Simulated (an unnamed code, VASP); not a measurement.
**P (blue phosphorene, 1 layer) in two plane-wave programs**

Wanted: the spread between two codes on one cell, functional and k mesh. Of the first pair: The structure shown is the start of the unnamed-code relaxation below; VASP solves that cell, so the two are compared at the walk's first step.

Calculated with the unnamed code; plane waves, with VASP 6.6.1 beside it; PBE.

### Step 1. The starting structure

The cell holds 2 atoms: 2 P. Its edges and angles: a = 3.280 Å, b = 3.280 Å, c = 23.240 Å, α = 90.0°, β = 90.0°, γ = 120.0°. Vacuum lies along c.

### Step 2. The unnamed code: relaxation, PBE

The unnamed code runs on its default PAW (the set named soft_2) files.

The two programs are compared at the cell with which this relaxation starts, whose forces are those of its first step.

Contents of input.yaml:

```yaml
crystal:
  lattice:
    - [3.28, 0.0, 0.0]
    - [-1.64, 2.8405633244, 0.0]
    - [0.0, 0.0, 23.24]
  atoms:
    - { symbol: P, position: [0.6666666667, 0.3333333333, 0.4733218589] }
    - { symbol: P, position: [0.3333333333, 0.6666666667, 0.5266781411] }
kpoints:
  mp_grid: { grid: [12, 12, 1] }
hamiltonian:
  xc: pbe
scf:
  occupations: { method: fermi_dirac, width: 0.05 }
  convergence: { dr2_threshold: 1.0e-08 }
efield:
  axis: 3
  dipole_correction: true
  ramp_position: 0.97
  ramp_width: 0.04
relax:
  f_tol: 0.01
  cell: { fix: [c, alpha, beta] }
output:
  write_potential: true
  write_density: true
  volumetric_format: npy
```

Started as:

```bash
> dft run input.yaml --threads 2 --pin off --max-ram 4096MiB --backend cpu --events-out ev --progress --plain --runs-dir out
```

Numbers of over 12 decimals in the logs are rounded to 6 here.

Log:

```text
Warning: relax.cell: scf.convergence.dr2_threshold = 1e-8 eV is looser than the 2e-10 eV advised for a relaxation that steers and ends on the stress (1e-10 eV for each atom of the cell: 2). What an SCF threshold leaves in a stress goes as its square root, and in the free energy as the threshold itself, and one threshold admits the most on a small cell: [figures from the program's tests cut] Set scf.convergence.dr2_threshold to 2e-10 eV or tighter. The threshold is an SCF's pass mark: one that does not reach it within its budget of iterations ends unconverged, or closes short of it on a stop that the run arms, and scf.convergence.dr2_threshold's page says what that costs each kind of run
Engine: dft, aarch64-unknown-linux-gnu
Pseudopotentials: kind: paw
Pseudopotential: P, paw, valence charge 5, recommended cutoff 420 eV (normal), P.paw
Functional definition: PBE
  parameter kappa = 0.804
  parameter beta = 0.066725
  exchange = pbe_x(kappa = kappa, mu = beta*pi^2/3)
  correlation = pbe_c(beta = beta)
Crystal: 2 atoms, lattice volume = 216.528 Å³
Basis set: ecut = 420 eV, 4337 PW (Γ), exchange–correlation on 48×48×320 points (8 copies of the dense FFT grid, shifted against one another)
Bands: 9, of which v1, the nominal top of the filled ones, is band 5 counted from 1 (4 counted from 0)
Symmetry: 6 space group operations
k-points: 19 of 144 (time reversal used)
Non-local potential: P, projectors of the file, l = 0: 2, l = 1: 2, l = 2: 2
PAW form: soft (Blöchl's): semilocal exchange-correlation on the pseudo side does not see the compensation charge
PAW one-centre angular grid: P, 110 points (default); XC on 64 Gauss nodes
Initial density: superposition of atomic densities (neutral atoms: chi_scale 0, normalization atom), corrected by the library's trained network
Initial wavefunctions: pseudopotential atomic-orbital guess
Functional: x = pbe(κ = 0.804, μ = 0.219515), c = pbe(β = 0.066725)
SCF iter   1: F=—  HF=-1511.324606 eV  |F-HF|=—  |Δ(HF+E_count)|=         —  Δρ=1.28e-3  dr2=3.82e-3  ethr=1.77e-3  p=0.000 e·Å  D=6.88e-7 V/Å  ΔV_dip=-0.00 eV  dr2_dipole=1.09e-8  V_vac-E_F(+/−)=5.18/5.18 eV  ⟨swp⟩=9.2  Hψ=1918  notcnv=0
efield: sawtooth ramp at fractional position 0.9700 (set: `efield.ramp_position`, or a place that a band, a saddle search or an elastic batch's reference lends), width 0.0400; the density the first Hamiltonian is built on has a dipole p = 0.000 e·Å; the dipole correction subtracts the counter field D = 6.88e-7 V/Å, which shifts the + side's vacuum level by -0.00 eV against the − side's; the planar-averaged density in the ramp window peaks in size at 1.5e-6 e/Å³
preconditioner: auto → none  [insulator: Δε(μ)=1.877 eV  Ē_g=10.017 eV  σ=0.050 eV  W_gap=1.00  n_scr=12 (ndim 8)  ℏωp=8.0 eV  f_vac=0.747  D(μ)=0.00/eV (n_scr^D=0)  ε∞_Penn≈1.6]
SCF iter   2: F=—  HF=-1511.323543 eV  |F-HF|=—  |Δ(HF+E_count)|=   1.06e-3  Δρ=5.47e-4  dr2=5.77e-4  ethr=3.82e-5  p=0.000 e·Å  D=6.83e-5 V/Å  ΔV_dip=-0.00 eV  dr2_dipole=1.23e-7  V_vac-E_F(+/−)=5.18/5.18 eV  ⟨swp⟩=2.5  Hψ=469  notcnv=0
SCF iter   3: F=—  HF=-1511.323509 eV  |F-HF|=—  |Δ(HF+E_count)|=   3.37e-5  Δρ=1.05e-4  dr2=5.20e-5  ethr=5.77e-6  p=-0.000 e·Å  D=-4.01e-4 V/Å  ΔV_dip=0.01 eV  dr2_dipole=5.03e-6  V_vac-E_F(+/−)=5.19/5.19 eV  ⟨swp⟩=2.2  Hψ=296  notcnv=0
SCF iter   4: F=—  HF=-1511.323562 eV  |F-HF|=—  |Δ(HF+E_count)|=   5.30e-5  Δρ=1.50e-4  dr2=4.00e-4  ethr=5.20e-7  p=0.002 e·Å  D=1.40e-3 V/Å  ΔV_dip=-0.03 eV  dr2_dipole=6.06e-5  V_vac-E_F(+/−)=5.18/5.21 eV  ⟨swp⟩=3.1  Hψ=285  notcnv=0
SCF iter   5: F=—  HF=-1511.323504 eV  |F-HF|=—  |Δ(HF+E_count)|=   5.83e-5  Δρ=3.07e-5  dr2=3.74e-6  ethr=5.20e-7  p=-0.000 e·Å  D=-4.36e-5 V/Å  ΔV_dip=0.00 eV  dr2_dipole=7.05e-8  V_vac-E_F(+/−)=5.20/5.20 eV  ⟨swp⟩=2.5  Hψ=230  notcnv=0
SCF iter   6: F=—  HF=-1511.323490 eV  |F-HF|=—  |Δ(HF+E_count)|=   1.32e-5  Δρ=6.79e-6  dr2=4.59e-8  ethr=3.74e-8  p=0.000 e·Å  D=2.50e-6 V/Å  ΔV_dip=-0.00 eV  dr2_dipole=1.22e-10  V_vac-E_F(+/−)=5.19/5.19 eV  ⟨swp⟩=2.3  Hψ=256  notcnv=0
SCF iter   7: F=-1511.323490 eV  HF=-1511.323490 eV  |F-HF|=4.45e-9  |Δ(HF+E_count)|=   1.67e-7  Δρ=1.45e-6  dr2=2.55e-9  ethr=1.00e-10  p=-0.000 e·Å  D=-3.77e-7 V/Å  ΔV_dip=0.00 eV  dr2_dipole=7.25e-12  V_vac-E_F(+/−)=5.19/5.19 eV  ⟨swp⟩=11.1  Hψ=1143  notcnv=0
SCF 1 converged in 7 iterations: F = -1511.323490 eV  dr2 = 2.55e-9
  greatest PAW one-centre occupation: 0.818 electrons in one spin orbital (limit 2), on the P atom at site 0 (counted from 0), in its partial waves of l = 0
relax step   1: F+E_penalty+E_count = -1511.32349048 eV  Δ(F+E_penalty+E_count) = +0.000e0 eV  max|allowed force component| = 2.642e-2 eV/Å  Δτ_max = 0.0000 Å  P = +0.019 GPa  Ω = 216.528 Å³  fix = [c, alpha, beta]  reactions: c +0.024 GPa  (7 SCF iters, accepted)
[...]
relax step   2: F+E_penalty+E_count = -1511.32350923 eV  Δ(F+E_penalty+E_count) = -1.875e-5 eV  max|allowed force component| = 2.882e-3 eV/Å  Δτ_max = 0.0009 Å  P = +0.008 GPa  Ω = 216.475 Å³  energy of the carried Pulay correction = +1.228e-6 eV  fix = [c, alpha, beta]  reactions: c -0.003 GPa  (5 SCF iters, accepted)
[...]
relax step   3: F+E_penalty+E_count = -1511.32350794 eV  Δ(F+E_penalty+E_count) = +1.296e-6 eV  max|allowed force component| = 2.874e-3 eV/Å  Δτ_max = 0.0000 Å  P = +0.008 GPa  Ω = 216.475 Å³  fix = [c, alpha, beta]  reactions: c -0.003 GPa  stress off target by 1.29e-2 GPa on what of the cell is left free  SCF on the basis re-selected at this cell (its energy is not comparable with the rows above)  (3 SCF iters)
basis re-selected at this cell: Δ(F+E_penalty+E_count) = +1.296e-6 eV, ΔP = -0.000 GPa vs the last step (what re-selecting the basis moved, of the pressure what is left beyond the Pulay correction that the steps carried, after the strain that the cell walked since its last selection, with what the two solves' SCF thresholds leave and, on support functions, any second-order correction that the steps lacked; it is no m [...]
SCF converged after 3 iterations
Free energy (F): -1511.323508 eV
Harris-Foulkes:  -1511.323508 eV  (|F-HF|=1.02e-9)
Internal energy: -1511.323508 eV  (E = F + TS)
E sigma→0 (E₀):  -1511.323508 eV
Fermi energy:    -3.001925 eV
Dipole field:    D = 0.000014 V/Å  (p = 0.000016 e·Å, saw-weighted, corrected)
Work function:   Φ+ = 5.1915 eV   Φ− = 5.1918 eV
Levels:          The Fermi level and band energies are counted from a zero that moves with the ramp; work functions are not
--- Per-component energies (eV) ---
  E_band       = -91.751897
  E_kinetic    = 138.593475
  E_local      = -2980.533775  (includes V_loc(G=0)·N_el)
  E_nonlocal   = 67.939815
  E_hartree    = 1408.616218
  E_xc         = -121.806499
  E_vxc        = -119.917099  (∫ρ·V_xc dr)
  E_paw        = -1138.662604  (= ΣΔE_a)
  E_vpaw       = -15.066892  (= ΣTr[D̂ρ^β])
  E_aug_tail   = 0.000007  (compensation charges beyond the density's cutoff)
  E_efield     = 0.000000  (sawtooth field / dipole correction)
  E_vefield    = -0.000032  (∫n·V_field dr)
  E_ewald      = 1114.529855
  E_smearing   = -0.000000  (= −TS)
  E_closure    = -0.000000  (closes the sum)
  Σ components = -1511.323508   (vs F -1511.323508, Δ=0.00e0)
--- Forces (eV/Å), atoms counted from 1 ---
  atom   1  P     -0.00000000    -0.00000000     0.00287176
  atom   2  P      0.00000000     0.00000000    -0.00287532
  max |Σ_I F_I| component: 3.56e-6 eV/Å
--- Stress (GPa, compression-positive) ---
        0.012919      -0.000000      -0.000000
       -0.000000       0.012919      -0.000000
       -0.000000      -0.000000      -0.002641
  P = ⅓ Tr σ = 0.0077 GPa (0.077 kbar)
--- Band table (eV; the first three rows and the last of 19) ---
  k-point 0: bands = ["-18.0938", "-10.3739", "-4.3833", "-4.1042", "-4.1042", "-0.2166", "-0.0789", "-0.0789", "1.3772"]
  k-point 1: bands = ["-17.9821", "-10.2997", "-4.9884", "-4.3520", "-4.3178", "-0.3983", "0.2372", "0.6449", "1.5208"]
  k-point 2: bands = ["-17.6491", "-10.1233", "-6.5736", "-4.8873", "-4.1518", "-1.0669", "0.8742", "1.6263", "1.9226"]
  k-point 18: bands = ["-13.6173", "-13.6173", "-9.3199", "-5.7015", "-5.7015", "-1.8013", "1.5522", "1.5522", "4.3031"]
--- Relaxed structure (2 steps of the walk, 2 accepted, 1 SCFs on fresh bases) ---
  F+E_penalty+E_count = -1511.32350794 eV   max|allowed force component| = 2.874e-3 eV/Å   (the final SCF, on the basis selected at the relaxed cell)
  cell:  # Å, volume = 216.4753 Å³
    - [3.279600, 0, 0]
    - [-1.639800, 2.840217, 0]
    - [0, 0, 23.24]
  atoms:
    - { symbol: P, position: [0.666667, 0.333333, 0.473281] }
    - { symbol: P, position: [0.333333, 0.666667, 0.526719] }
```

Elapsed: 4.5 s, on 2 threads of Arm Neoverse V2, shared host; peak memory 0.38 GiB.

### Step 3. VASP: single point, PBE, start cell, pair 1

The same cell, functional, mesh and smearing now go to VASP, with its own data sets.

Lines of VASP's logs that name or quote its potential files are left out.

Contents of INCAR:

```
SYSTEM = P
PREC = Accurate
ENCUT = 400
EDIFF = 1E-06
NELM = 120
ISMEAR = -1
SIGMA = 0.05
LREAL = .FALSE.
ALGO = Normal
GGA = PE
NBANDS = 11
LORBIT = 11
LWAVE = .FALSE.
LCHARG = .FALSE.
ISIF = 2
LDIPOL = .TRUE.
IDIPOL = 3
DIPOL = 0.5 0.5 0.5
LVHAR = .TRUE.
LASPH = .TRUE.
GGA_COMPAT = .FALSE.
EFERMI = MIDGAP
NELMDL = -8
```

Contents of POSCAR:

```
P
1.0
    3.2800000000      0.0000000000      0.0000000000
   -1.6400000000      2.8405630000      0.0000000000
    0.0000000000      0.0000000000     23.2400000000
P
2
Direct
    0.6666668427      0.3333333333      0.4733218589
    0.3333335093      0.6666666667      0.5266781411
```

Contents of KPOINTS:

```
Automatic mesh
0
Gamma
12 12 1
0 0 0
```

PAW data sets: P (PBE family, release 64).

Started as:

```bash
> mpirun -np 1 vasp_std
```

Log:

```text
[banner, memory and clock lines left out]
running    1 mpi-ranks, on    1 nodes
 distrk:  each k-point on    1 cores,    1 groups
 distr:  one band on    1 cores,    1 groups

 POSCAR found type information on POSCAR P
 POSCAR found :  1 types and       2 ions
 LDA part: xc-table for (Slater+PW92), standard interpolation
 POSCAR, INCAR and KPOINTS ok, starting setup
 FFT: planning ... GRIDC
 FFT: planning ... GRID_SOFT
 FFT: planning ... GRID
 WAVECAR not read
 entering main loop
       N       E                     dE             d eps       ncg     rms          rms(c)
DAV:   1     0.585011077059E+02    0.58501E+02   -0.27154E+03   418   0.496E+02
DAV:   2    -0.543804570159E+01   -0.63939E+02   -0.57808E+02   681   0.101E+02
DAV:   3    -0.107453151647E+02   -0.53073E+01   -0.52883E+01   559   0.371E+01
DAV:   4    -0.108278480970E+02   -0.82533E-01   -0.82487E-01   671   0.546E+00
DAV:   5    -0.108282243523E+02   -0.37626E-03   -0.37609E-03   592   0.367E-01
DAV:   6    -0.108282313771E+02   -0.70248E-05   -0.70249E-05   647   0.472E-02
DAV:   7    -0.108282314704E+02   -0.93315E-07   -0.93243E-07   609   0.449E-03
DAV:   8    -0.108282314741E+02   -0.37260E-08   -0.40186E-08   610   0.703E-04    0.693E+00
DAV:   9    -0.107615099669E+02    0.66722E-01   -0.44684E-02   542   0.106E+00    0.408E+00
DAV:  10    -0.107324717957E+02    0.29038E-01   -0.81060E-02   568   0.146E+00    0.220E-01
DAV:  11    -0.107327296985E+02   -0.25790E-03   -0.45634E-03   506   0.443E-01    0.884E-02
DAV:  12    -0.107327402296E+02   -0.10531E-04   -0.19102E-04   638   0.894E-02    0.610E-02
DAV:  13    -0.107327494565E+02   -0.92269E-05   -0.11177E-04   552   0.532E-02    0.163E-02
DAV:  14    -0.107327596555E+02   -0.10199E-04   -0.82793E-06   634   0.182E-02    0.135E-02
DAV:  15    -0.107328402507E+02   -0.80595E-04   -0.34656E-05   507   0.211E-02    0.269E-02
DAV:  16    -0.107328510684E+02   -0.10818E-04   -0.19056E-06   630   0.672E-03    0.143E-02
DAV:  17    -0.107329042307E+02   -0.53162E-04   -0.36446E-06   538   0.764E-03    0.649E-03
DAV:  18    -0.107329125314E+02   -0.83007E-05   -0.31019E-07   646   0.209E-03    0.517E-03
DAV:  19    -0.107329295343E+02   -0.17003E-04   -0.34920E-07   534   0.210E-03    0.491E-03
DAV:  20    -0.107329330580E+02   -0.35237E-05   -0.49001E-08   508   0.799E-04    0.251E-03
DAV:  21    -0.107329352760E+02   -0.22180E-05   -0.53530E-08   479   0.963E-04    0.875E-04
DAV:  22    -0.107329355550E+02   -0.27901E-06   -0.40260E-09   396   0.359E-04
   1 F= -.10732936E+02 E0= -.10732936E+02  d E =-.108858E-08
```

(Continued in part 2 of 2.)

[Lines on the potential files, build, host, timing and source positions are cut from VASP's logs without a mark.]

[Logs are printed without paths, hosts, clocks, repeated set-up lines and the standing remarks that a program may print on its own settings, such as how far it seeks lower states.]

[Hosts, paths, dates, database ids (printed as entryN), source tags and the programs' standing remarks are cut or masked in the printed files.]

[VASP runs that did not converge can be left out without a line of their own.]
